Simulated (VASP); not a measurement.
# Na3AlO3 (P6/mmm) in VASP: further runs

Runs on Na3AlO3. Level: PBE. Tasks: relaxation of cell and atoms.

All numbers are computed with VASP 6.6.1; they aren't measurements. Logs are shortened: lines on timing, memory, paths and dates and some standing lists are left out, and cuts for length are marked.

## Step 1: Starting point

It takes space group P6/mmm (No. 191, hexagonal). The conventional cell has a = 5.224 Å, b = 5.224 Å, c = 5.397 Å, α = 90.00°, β = 90.00°, γ = 120.00°. Around Na (site symmetry mmm) lie 4 Na at 2.61 Å and 2 Al at 2.61 Å and 2 O at 2.70 Å. Al (site symmetry 6/mmm) has 6 Na at 2.61 Å as nearest neighbours. O (site symmetry mmm) has 4 O at 2.61 Å and 2 Na at 2.70 Å as nearest neighbours.

The cell was built by a generator and needn't be a form met in nature.

## Step 2: Relaxation of cell and atoms, PBE

The input, INCAR:

```
PREC     = Normal         # precision mode
ENCUT    = 520            # plane-wave cutoff, eV
EDIFF    = 1E-4           # SCF threshold, eV
ISMEAR   = 0              # smearing method
SIGMA    = 0.15           # smearing width, eV
LREAL    = False          # projectors in reciprocal space
LASPH    = True           # aspherical terms in the spheres
NELM     = 60             # most SCF steps
ALGO     = Fast           # electronic algorithm
ISIF     = 3              # what is computed and relaxed
LWAVE    = False          # write WAVECAR
LCHARG   = False          # write CHGCAR
GGA      = PE             # functional
IBRION   = 2              # ionic algorithm
NSW      = 24             # ionic steps
EDIFFG   = -0.08          # ionic threshold
```

The input, KPOINTS:

```
Automatic mesh
0
Gamma
  3 3 3
```

The input, POSCAR:

```
Na3AlO3
1.0
    5.2237508500      0.0000000000      0.0000000000
   -2.6118754300      4.5239009400      0.0000000000
    0.0000000000      0.0000000000      5.3965336000
Na Al O
3 1 3
Direct
    0.5000000000      0.0000000000      0.5000000000
    0.0000000000      0.5000000000      0.5000000000
    0.5000000000      0.5000000000      0.5000000000
    0.0000000000      0.0000000000      0.5000000000
    0.5000000000      0.0000000000      0.0000000000
    0.0000000000      0.5000000000      0.0000000000
    0.5000000000      0.5000000000      0.0000000000
```

Potentials or basis: VASP PAW PBE potentials, release 64 (Na_pv, Al, O).

Command:

```bash
> cat potpaw_PBE.64/Na_pv/POTCAR potpaw_PBE.64/Al/POTCAR potpaw_PBE.64/O/POTCAR > POTCAR
> mpirun -np 4 vasp_std > vasp.out
```

OUTCAR:

```text
PREC = Normal
   ENCUT = 520
   EDIFF = 1E-4
   ISMEAR = 0
   LREAL = False
   LASPH = True
   NELM = 60
   ISIF = 3
   GGA = PE
   IBRION = 2
   NSW = 24
   EDIFFG = -0.08

 ion  position               nearest neighbor table
   1  0.500  0.000  0.500-   2 2.61   2 2.61   4 2.61   4 2.61   3 2.61   3 2.61
   2  0.000  0.500  0.500-   1 2.61   1 2.61   3 2.61   3 2.61   4 2.61   4 2.61
   3  0.500  0.500  0.500-   4 2.61   4 2.61   2 2.61   2 2.61   1 2.61   1 2.61
   4  0.000  0.000  0.500-   3 2.61   3 2.61   1 2.61   1 2.61   2 2.61   2 2.61
   5  0.500  0.000  0.000-
   6  0.000  0.500  0.000-
   7  0.500  0.500  0.000-

  LATTYP: Found a hexagonal cell.
 ALAT       =     5.2237508500
 C/A-ratio  =     1.0330763765

  Lattice vectors:

 A1 = (   5.2237508500,   0.0000000000,   0.0000000000)
 A2 = (  -2.6118754300,   4.5239009400,   0.0000000000)
 A3 = (   0.0000000000,   0.0000000000,   5.3965336000)

Analysis of symmetry for initial positions (statically):
=====================================================================
 Subroutine PRICEL returns:
 Original cell was already a primitive cell.

 Routine SETGRP: Setting up the symmetry group for a
 hexagonal supercell.

 Subroutine GETGRP returns: Found 24 space group operations
 (whereof 24 operations were pure point group operations)
 out of a pool of 24 trial point group operations.

The static configuration has the point symmetry D_6h.

Analysis of symmetry for dynamics (positions and initial velocities):
=====================================================================
 Subroutine PRICEL returns:
 Original cell was already a primitive cell.

 Routine SETGRP: Setting up the symmetry group for a
 hexagonal supercell.

 Subroutine GETGRP returns: Found 24 space group operations
 (whereof 24 operations were pure point group operations)
 out of a pool of 24 trial point group operations.

The dynamic configuration has the point symmetry D_6h.

 Subroutine INISYM returns: Found 24 space group operations
 (whereof 24 operations are pure point group operations),
 and found     1 'primitive' translations

----------------------------------------------------------------------------------------

                                     Primitive cell

  volume of cell :     127.5294

  direct lattice vectors                    reciprocal lattice vectors
     5.223750850  0.000000000  0.000000000     0.191433326  0.110524083  0.000000000
[... 68 lines left out ...]
   PREC   = normal    normal or accurate (medium, high low for compatibility)
   ISTART =      0    job   : 0-new  1-cont  2-samecut
   ICHARG =      2    charge: 1-file 2-atom 10-const
   ISPIN  =      1    spin polarized calculation?
   LNONCOLLINEAR =      F non collinear calculations
   LSORBIT =      F    spin-orbit coupling
   LASPH  =      T    aspherical Exc in radial PAW
   ENCUT  =  520.0 eV  38.22 Ry    6.18 a.u.   9.71  9.71 10.03*2*pi/ulx,y,z
   NELM   =     60;   NELMIN=  2; NELMDL= -5     # of ELM steps
   EDIFF  = 0.1E-03   stopping-criterion for ELM
   LREAL  =      F    real-space projection
   EDIFFG = -.8E-01   stopping-criterion for IOM
   NSW    =     24    number of steps for IOM
   IBRION =      2    ionic relax: 0-MD 1-quasi-New 2-CG
   NFREE  =      1    steps in history (QN), initial steepest desc. (CG)
   ISIF   =      3    stress and relaxation
   ISYM   =      2    0-nonsym 1-usesym 2-fastsym
   POTIM  = 0.5000    time-step for ionic-motion
   TEBEG  =    0.0;   TEEND  =   0.0 temperature during run
   PSTRESS=    0.0 pullay stress
   NELECT =      42.0000    total number of electrons
   NUPDOWN=      -1.0000    fix difference up-down
   EMIN   =  10.00;   EMAX   =-10.00  energy-range for DOS
   EFERMI =   0.00;   METHOD = LEGACY
   ISMEAR =     0;   SIGMA  =   0.15  broadening in eV -4-tet -1-fermi 0-gaus
   EFERMI_NEDOS =   21; number of points for ismear=-14 and -15
   IALGO  =     68    algorithm
   IMIX   =      4    mixing-type and parameters
     AMIX     =   0.40;   BMIX     =  1.00
     AMIX_MAG =   1.60;   BMIX_MAG =  1.00
  volume/ion in A,a.u.               =      18.22       122.94
  Fermi-wavevector in a.u.,A,eV,Ry     =   1.130545  2.136420 17.390036  1.278132
  Thomas-Fermi vector in A             =   2.267242
   LORBIT       =      0    0 simple, 1 ext, 2 COOP (PROOUT), +10 PAW based schemes
   GGA     = PE    functional components
   LHFCALC =     F    Hartree Fock is set to
   AEXX    =    0.0000 exact exchange contribution
   IVDW    =     0    specifies the selected vdW correction
   LEPSILON=     F    determine dielectric tensor
   LRPA    =     F    only Hartree local field effects (RPA)
 conjugate gradient relaxation of ions
 non-spin polarized calculation
 RMM-DIIS sequential band-by-band and
 Gauss-broadening in eV      SIGMA  =   0.15
  energy-cutoff  :      520.00
  volume of cell :      127.53
 maximum number of plane-waves:      3441
   NGX = 19   NGY = 19   NGZ = 21

--------------------------------------- Ionic step        1  -------------------------------------------

 number of electron      42.0000200 magnetization

 Free energy of the ion-electron system (eV)
  ---------------------------------------------------
  ext. energy  EPLUGINS =         0.00000000
  ---------------------------------------------------
  free energy    TOTEN  =       -14.78824712 eV

  energy without entropy =      -14.67539723  energy(sigma->0) =      -14.73182217

------------------------ aborting loop because EDIFF is reached ----------------------------------------

  FORCE on cell =-STRESS in cart. coord.  units (eV):
  Direction    XX          YY          ZZ          XY          YZ          ZX
  --------------------------------------------------------------------------------------
  -------------------------------------------------------------------------------------
  Total       12.4773698     12.4773698    -19.4307081     -0.0000000      0.0000000      0.0000000
  in kB      156.7556501    156.7556502   -244.1118053     -0.0000002      0.0000000      0.0000000
  external PRESSURE =      23.1331650 kB  Pullay stress =       0.0000000 kB
[... 151 lines left out ...]
--------------------------------------- Ionic step        5  -------------------------------------------

 number of electron      42.0000121 magnetization

 Free energy of the ion-electron system (eV)
  ---------------------------------------------------
  ext. energy  EPLUGINS =         0.00000000
  ---------------------------------------------------
  free energy    TOTEN  =       -20.72110403 eV

  energy without entropy =      -20.67617073  energy(sigma->0) =      -20.69863738

 E-fermi :   0.1795     XC(G=0):  -8.0322

 val. band max:        0.1545044567   @ k =   0.3333   0.3333   0.0000
 cond. band min:       0.1835326586   @ k =   0.0000   0.0000   0.3333
 fundamental gap:      0.0290282019
 Fermi energy:         0.1795499687

 k-point     1 :       0.0000    0.0000    0.0000
  band No.  band energies     occupation
      1     -22.5268      2.00000
      2     -22.4773      2.00000
      3     -22.4772      2.00000
      4     -22.3847      2.00000
      5     -22.3521      2.00000
      6     -22.3521      2.00000
[... 209 lines left out ...]
  FREE ENERGIE OF THE ION-ELECTRON SYSTEM (eV)
  ---------------------------------------------------
  free  energy   TOTEN  =       -20.7211040318 eV

  energy  without entropy=      -20.6761707270  energy(sigma->0) =      -20.69863738

 reached required accuracy - stopping structural energy minimisation
```

OSZICAR:

```text
N       E                     dE             d eps       ncg     rms          rms(c)
DAV:   1     0.429359088736E+03    0.42936E+03   -0.21078E+04   336   0.160E+03
DAV:   2     0.409027871503E+02   -0.38846E+03   -0.37644E+03   352   0.424E+02
DAV:   3    -0.168859724853E+02   -0.57789E+02   -0.54465E+02   440   0.151E+02
[... 45 lines left out ...]
RMM:   3    -0.207389372809E+02    0.11890E+00   -0.16046E-01   368   0.305E+00    0.975E-01
RMM:   4    -0.207231101467E+02    0.15827E-01   -0.33405E-02   382   0.167E+00    0.312E-01
RMM:   5    -0.207212511961E+02    0.18590E-02   -0.82708E-03   416   0.536E-01    0.438E-02
RMM:   6    -0.207210928020E+02    0.15839E-03   -0.14227E-03   373   0.386E-01    0.283E-02
RMM:   7    -0.207211040318E+02   -0.11230E-04   -0.27091E-04   238   0.144E-01
   5 F= -.20721104E+02 E0= -.20698637E+02  d E =-.278141E-01
```

CONTCAR:

```text
Na3AlO3
   1.00000000000000
     6.0948653295989210   -0.0000000009870686    0.0000000000000000
    -3.0474326714880884    5.2783082098678520   -0.0000000000000000
    -0.0000000000000000    0.0000000000000000    4.1599349050831433
  Na              Al              O
     3     1     3
Direct
     0.5000000000000000    1.0000000000000000    0.5000000000000000
     0.0000000000000000    0.5000000000000000    0.5000000000000000
     0.5000000000000000    0.5000000000000000    0.5000000000000000
     0.0000000000000000    1.0000000000000000    0.5000000000000000
     0.5000000000000000    1.0000000000000000    0.0000000000000000
     0.0000000000000000    0.5000000000000000    0.0000000000000000
     0.5000000000000000    0.5000000000000000    0.0000000000000000

  0.00000000E+00  0.00000000E+00  0.00000000E+00
  0.00000000E+00  0.00000000E+00  0.00000000E+00
  0.00000000E+00  0.00000000E+00  0.00000000E+00
  0.00000000E+00  0.00000000E+00  0.00000000E+00
  0.00000000E+00  0.00000000E+00  0.00000000E+00
  0.00000000E+00  0.00000000E+00  0.00000000E+00
  0.00000000E+00  0.00000000E+00  0.00000000E+00
```

It took 15 s on 4 MPI ranks of AMD EPYC 7R13 (Zen 3), shared host; peak memory 0.1 GiB.

What came out:

```
Free energy                            : -20.7211 eV
Relaxed volume                         : 19.12 Å³/atom
Relaxed cell                           : a = 6.095 Å, b = 6.095 Å, c = 4.160 Å, α = 90.00°, β = 90.00°, γ = 120.00°
Space group after relaxing (to 0.05 Å) : P6/mmm (No. 191)
Energy gained by relaxing              : 847.6 meV/atom
Ionic steps                            : 5
Pressure after relaxing                : -0.2 GPa
Band gap on the k mesh                 : none (metal or under the smearing width)
```

Step by step:
| step | energy change (eV) | largest force (eV/Å) | pressure (GPa) | volume (Å³) |
| --- | --- | --- | --- | --- |
| 1 | 0.0000 | 0.0000 | 2.31 | 127.53 |
| 2 | -4.2854 | 0.0000 | -2.30 | 130.26 |
| 3 | -5.9064 | 0.0000 | 1.18 | 129.33 |
| 4 | -5.9050 | 0.0000 | 1.77 | 129.14 |
| 5 | -5.9329 | 0.0000 | -0.15 | 133.83 |

Final structure:
```
CELL_PARAMETERS angstrom
6.09487 0.00000 0.00000
-3.04743 5.27831 0.00000
0.00000 0.00000 4.15993
ATOMIC_POSITIONS crystal
Na 0.50000 0.00000 0.50000
Na 0.00000 0.50000 0.50000
Na 0.50000 0.50000 0.50000
Al 0.00000 0.00000 0.50000
O 0.50000 0.00000 0.00000
O 0.00000 0.50000 0.00000
O 0.50000 0.50000 0.00000
```

Caveat: the k mesh is coarse (spacing up to 0.46 Å⁻¹), so the values aren't converged; the relaxation stopped at a loose force limit of 0.08 eV/Å, so its end isn't a converged minimum.

## Step 3: Relaxation of cell and atoms, PBE

This run uses another cell than the first one, of 12.05 Å³/atom, 0.662 times its volume.

INCAR is that of step 2.

KPOINTS is that of step 2.

The input, POSCAR:

```
Na3AlO3
1.0
    4.3860822000      0.0000000000      0.0000000000
    0.0000000000      4.3860822000      0.0000000000
    0.0000000000      0.0000000000      4.3860822000
Na Al O
3 1 3
Direct
    0.0000000000      0.5000000000      0.0000000000
    0.0000000000      0.0000000000      0.5000000000
    0.5000000000      0.0000000000      0.0000000000
    0.5000000000      0.5000000000      0.5000000000
    0.5000000000      0.0000000000      0.5000000000
    0.5000000000      0.5000000000      0.0000000000
    0.0000000000      0.5000000000      0.5000000000
```

Potentials or basis: VASP PAW PBE potentials, release 64 (Na_pv, Al, O).

Command:

```bash
> cat potpaw_PBE.64/Na_pv/POTCAR potpaw_PBE.64/Al/POTCAR potpaw_PBE.64/O/POTCAR > POTCAR
> mpirun -np 4 vasp_std > vasp.out
```

Run time: 3.5 s. Hardware: 4 MPI ranks of AMD EPYC 7R13 (Zen 3), shared host; peak memory 0.09 GiB.

It converged, with:

| Quantity | Value |
| --- | --- |
| Free energy | -33.7369 eV |
| Relaxed volume | 11.77 Å³/atom |
| Relaxed cell | a = 4.351 Å, b = 4.351 Å, c = 4.351 Å, α = 90.00°, β = 90.00°, γ = 90.00° |
| Space group after relaxing (to 0.05 Å) | Pm-3m (No. 221) |
| Energy gained by relaxing | 2.6 meV/atom |
| Ionic steps | 2 |
| Pressure after relaxing | 0.1 GPa |
| Band gap on the k mesh | 1.73 eV, indirect (least direct gap 1.85 eV) |

The path:
```
step  energy change (eV)  largest force (eV/Å)  pressure (GPa)  volume (Å³)
   1              0.0000                0.0000           -2.19        84.38
   2             -0.0179                0.0000            0.07        82.38
```

Final structure:
```
Na Al O
1.0
     4.35124    0.00000    0.00000
     0.00000    4.35124    0.00000
     0.00000    0.00000    4.35124
Na Al O
3 1 3
Direct
  0.00000 0.50000 0.00000
  0.00000 0.00000 0.50000
  0.50000 0.00000 0.00000
  0.50000 0.50000 0.50000
  0.50000 0.00000 0.50000
  0.50000 0.50000 0.00000
  0.00000 0.50000 0.50000
```

Levels at points of the mesh, in eV from the valence-band top:
| k point | band 17 | band 18 | band 19 | band 20 | band 21 | band 22 | band 23 | band 24 | band 25 | band 26 |
| --- | --- | --- | --- | --- | --- | --- | --- | --- | --- | --- |
| (0.00, 0.00, 0.00) | -0.23 | -0.23 | -0.13 | -0.13 | -0.13 | 1.73 | 3.85 | 9.75 | 9.75 | 9.75 |

Caveat: the k mesh is coarse (spacing up to 0.48 Å⁻¹), so the values aren't converged; an odd mesh through Γ misses points on the zone boundary, where band edges often lie; the relaxation stopped at a loose force limit of 0.08 eV/Å, so its end isn't a converged minimum.

## Step 4: Relaxation of cell and atoms, PBE

This run uses another cell than the first one, of 14.24 Å³/atom, 0.782 times its volume.

Changes to INCAR since step 3:

```diff
@@ -16 +16,2 @@
 EDIFFG   = -0.08          # ionic threshold
+KPAR     = 4
```

The input, KPOINTS:

```
Automatic mesh
0
Gamma
  3 3 4
```

The input, POSCAR:

```
Na3AlO3
1.0
    5.4296448200      0.0000000000      0.0000000000
   -2.7148224100      4.7022103400      0.0000000000
    0.0000000000      0.0000000000      3.9043422900
Na Al O
3 1 3
Direct
    0.5000000000      0.0000000000      0.0000000000
    0.0000000000      0.5000000000      0.0000000000
    0.5000000000      0.5000000000      0.0000000000
    0.0000000000      0.0000000000      0.5000000000
    0.3333333300      0.6666666700      0.5369722600
    0.6666666700      0.3333333300      0.4630277400
    0.0000000000      0.0000000000      0.0000000000
```

Command:

```bash
> cat potpaw_PBE.64/Na_pv/POTCAR potpaw_PBE.64/Al/POTCAR potpaw_PBE.64/O/POTCAR > POTCAR
> mpirun -np 4 vasp_std > vasp.out
```

Run time: 24 s. Hardware: 4 MPI ranks of AMD EPYC 7R13 (Zen 3), shared host; peak memory 0.14 GiB.

It converged, with:

```yaml
Free_energy: -31.3968 eV
Relaxed_volume: 12.38 Å³/atom
Relaxed_cell: a = 5.370 Å, b = 5.370 Å, c = 3.471 Å, α = 90.00°, β = 90.00°, γ = 120.00°
Space_group_after_relaxing_to_0.05_Å: P6/mmm (No. 191)
Energy_gained_by_relaxing: 168.5 meV/atom
Ionic_steps: 8
Pressure_after_relaxing: -0.5 GPa
Largest_force_after_relaxing: 0.008 eV/Å
Band_gap_on_the_k_mesh: none (metal or under the smearing width)
```

Forces on the atoms (eV/Å):
```
Na   0.000  0.000  0.000
Na   0.000  0.000  0.000
Na   0.000  0.000  0.000
Al   0.000  0.000  0.000
O    0.000  0.000 -0.008
O    0.000  0.000  0.008
O    0.000  0.000  0.000
```

Stress tensor (GPa, compression positive):
```
-0.26  0.00  0.00
 0.00 -0.26  0.00
 0.00  0.00 -0.83
```

Step by step:
```tsv
step	energy change (eV)	largest force (eV/Å)	pressure (GPa)	volume (Å³)
1	0.0000	0.3402	-11.14	99.68
2	-1.0904	0.7592	0.57	85.82
3	-1.0915	0.7679	0.37	85.62
4	-1.1412	0.5037	-0.03	85.85
5	-1.1781	0.0826	0.25	86.22
6	-1.1785	0.0156	0.30	86.27
7	-1.1784	0.0558	0.31	86.25
8	-1.1794	0.0081	-0.45	86.67
```

Final structure:
```
CELL_PARAMETERS angstrom
5.36980 0.00000 0.00000
-2.68490 4.65038 0.00000
0.00000 0.00000 3.47079
ATOMIC_POSITIONS crystal
Na 0.50000 0.00000 0.00000
Na 0.00000 0.50000 0.00000
Na 0.50000 0.50000 0.00000
Al 0.00000 0.00000 0.50000
O 0.33333 0.66667 0.50064
O 0.66667 0.33333 0.49936
O 0.00000 0.00000 0.00000
```

Levels at points of the mesh, in eV from the Fermi level:
```csv
k point,band 18,band 19,band 20,band 21,band 22,band 23,band 24,band 25
"(0.00, 0.00, 0.00)",-0.86,-0.60,-0.57,-0.54,-0.54,5.22,5.22,6.43
"(0.00, 0.00, 0.50)",-1.39,-1.14,-0.98,-0.98,2.05,3.68,3.68,6.23
```

Caveat: the k mesh is coarse (spacing up to 0.45 Å⁻¹), so the values aren't converged; the relaxation stopped at a loose force limit of 0.08 eV/Å, so its end isn't a converged minimum.

(Continued in part 2 of 2.)
